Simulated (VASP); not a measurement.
Calculation: PBE GGA, VASP's PBE PAW potentials (set 64) (plane waves; VASP).

VASP input:

**INCAR**
```
SYSTEM = NiSi2
PREC = Accurate; ENCUT = 400; LREAL = .False.
LASPH = .True.
EDIFF = 1E-6; NELM = 100; ALGO = Normal
LMAXMIX = 4
ISMEAR = 1; SIGMA = 0.1
GGA = PE
ISIF = 2
LWAVE = .False.; LCHARG = .False.
```

POSCAR:
```
NiSi2
3.8473280
  0.0000000000   0.6992468539   0.7148803013
  0.7052673960   0.0000000000   0.7148803013
  0.7052673960   0.6992468539   0.0000000000
Si Ni
2 1
Direct
  0.2500000000   0.2500000000   0.2500000000
  0.7500000000   0.7500000000   0.7500000000
 -0.0123180000   0.0123180000   0.0123180000
```

### KPOINTS
```
Regular mesh
0
G
9 9 9
```

POTCAR, in this order: Si Ni (PBE.64 set). Program: vasp_std.

Problem. What does the run give for the energy per atom (σ→0), pressure, largest force, band gap (on the k-mesh)?

Solution. 
The energy per atom (σ→0) comes out as -5.783 eV/atom and the band gap (on the k-mesh) is none (metal, semimetal or under 0.01 eV). The pressure is 1.30 GPa and the largest force is 0.02470 Ry/bohr.

OSZICAR:
```
...
DAV:   8    -0.173905757056E+02    0.81875E-01   -0.23089E+00  4773   0.261E+01    0.254E+00
DAV:   9    -0.173500289157E+02    0.40547E-01   -0.25911E-01  3983   0.101E+01    0.554E-01
DAV:  10    -0.173492388623E+02    0.79005E-03   -0.77342E-03  4735   0.154E+00    0.276E-01
DAV:  11    -0.173493057675E+02   -0.66905E-04   -0.90291E-04  4169   0.357E-01    0.330E-02
DAV:  12    -0.173493388888E+02   -0.33121E-04   -0.67617E-05  4300   0.153E-01    0.236E-02
DAV:  13    -0.173493404935E+02   -0.16047E-05   -0.26736E-05  3799   0.105E-01    0.859E-03
DAV:  14    -0.173493408554E+02   -0.36193E-06   -0.16878E-06  3266   0.124E-02
   1 F= -.17349341E+02 E0= -.17349545E+02  d E =0.611082E-03
```

The compound is NiSi2 in the fluorite structure. The cell was not relaxed at this level, atoms are displaced from their ideal sites. The run is not spin-polarised, so no magnetic state was tried.
